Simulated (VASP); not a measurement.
These are PBE GGA, VASP's PBE PAW potentials (set 64) (plane waves; VASP) values and carry that method's errors.

VASP ran on this input.

File POSCAR:
```
Br
1.0
  2.2550080000  -3.3573440000   0.0000000000
  2.2550080000   3.3573440000   0.0000000000
  0.0000000000   0.0000000000   8.7784240000
Br
4
Direct
  0.8421760000   0.8612850000   0.8823800000
  0.6373680000   0.6421120000   0.3914790000
  0.3602440000   0.3665880000   0.6105250000
  0.1602120000   0.1300150000   0.1156160000
```

File KPOINTS:
```
Automatic mesh
0
Gamma
3 3 2
0 0 0
```

INCAR:
```
SYSTEM = Br
PREC = Accurate
ENCUT = 300
EDIFF = 1E-6
NELM = 100
ALGO = Normal
LREAL = .FALSE.
LASPH = .TRUE.
ISMEAR = -1
SIGMA = 0.02
GGA = PE
LMAXMIX = 4
LWAVE = .FALSE.
LCHARG = .FALSE.
ISIF = 2
```

POTCAR, in this order: Br (PBE.64 set). Program: vasp_std.

Problem. What does the run give for the energy per atom (σ→0), largest force, band gap (on the k-mesh)?

Solution. 
| Property | Result |
|---|---|
| energy per atom (σ→0) | -1.593 eV/atom |
| band gap (on the k-mesh) | 1.47 eV |
| largest force | 0.949 eV/Å |

### OSZICAR
```
...
DAV:   7    -0.637878447925E+01    0.10199E+00   -0.50785E-01   410   0.427E+00    0.632E-01
DAV:   8    -0.637014052836E+01    0.86440E-02   -0.61984E-02   380   0.155E+00    0.300E-01
DAV:   9    -0.637012241769E+01    0.18111E-04   -0.17252E-03   396   0.287E-01    0.880E-02
DAV:  10    -0.637018857554E+01   -0.66158E-04   -0.22265E-04   442   0.920E-02    0.542E-02
DAV:  11    -0.637019824609E+01   -0.96705E-05   -0.52478E-05   392   0.470E-02    0.109E-02
DAV:  12    -0.637019936315E+01   -0.11171E-05   -0.61582E-06   434   0.155E-02    0.884E-03
DAV:  13    -0.637019997839E+01   -0.61524E-06   -0.23686E-06   288   0.100E-02
   1 F= -.63702000E+01 E0= -.63702000E+01  d E =-.119242E-10
```

The structure is a typed Br crystal (Cmce). The cell was not relaxed at this level, atoms are displaced from their ideal sites. The k-mesh is coarse (spacing up to 0.56 per Å, 2π included), so the numbers may not be converged in it.
